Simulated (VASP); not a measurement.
Here is the system:

```
CELL_PARAMETERS angstrom
     -1.73687     1.73687     1.73687
      1.73687    -1.73687     1.73687
      1.73687     1.73687    -1.73687
ATOMIC_POSITIONS crystal
  Rb 0.00000 0.00000 0.00000
```

These are LDA (Ceperley-Alder, Perdew-Zunger), VASP's LDA PAW potentials (set 64) (plane waves; VASP 6.6.1) values and carry that method's errors. Run with 500 eV cut-off, 15×15×15 Γ-centred mesh, first-order Methfessel-Paxton smearing of 0.10 eV, potentials Rb_sv.

Problem. The ions, cell shape and volume at an external pressure of 30.0 GPa are relaxed. Which structure does the run end with?

Solution. 
```
CELL_PARAMETERS angstrom
     -1.72868     1.72868     1.72868
      1.72868    -1.72868     1.72868
      1.72868     1.72868    -1.72868
ATOMIC_POSITIONS crystal
  Rb 0.00000 0.00000 0.00000
```
Space group Im-3m (229), at a tolerance of 0.03 Å.

Problem. How do energy and volume change from the first to the last step?

Solution. The energy (σ→0) changes by +53.9 meV/atom and the volume by -1.4 %, in 3 ionic steps.

The compound is Rb in the bcc structure. This run relaxes it under an external pressure of 30 GPa, where bcc is hypothetical: real rubidium leaves this structure for others at much lower pressure. Symmetry was kept, so distortions that lower it aren't found.
